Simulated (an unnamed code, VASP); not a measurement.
**Two plane-wave programs on SiCF2**

```
C Si F
1.0
     3.15338    0.00000    0.00000
    -1.57669    2.73091    0.00000
     0.00000    0.00000   24.71190
C Si F
1 1 2
Direct
  0.33333 0.66667 0.26999
  0.66667 0.33333 0.24692
  0.33333 0.66667 0.32802
  0.66667 0.33333 0.18210
```

Alike in both runs: task single point; functional PBE; dispersion D3(BJ); k mesh 9 × 9 × 1; occupations gaussian, width 0.05 eV; no spin polarisation.

|  | VASP | unnamed code |
| --- | --- | --- |
| version | VASP 6.6.1 | unnamed code |
| potentials or method | VASP PAW PBE potentials, release 64 (C, Si, F) | scalar-relativistic, plane waves, PAW |
| plane-wave cutoff (eV) | 520 | 420 |
| valence electrons in the cell | 22 | 22 |

```tsv
	VASP	unnamed code	unnamed code less VASP
gap on the k mesh at the Fermi level (eV)	1.93	1.94	+0.016
least direct gap on the mesh (eV)	1.93	1.94	+0.016
rms of the force components (eV/Å)	0.143	0.000	-0.1431
```

Atom by atom the forces differ by 0.143 eV/Å (rms over components). One of these differences is far larger than is usual between the two programs; its cause wasn't traced.
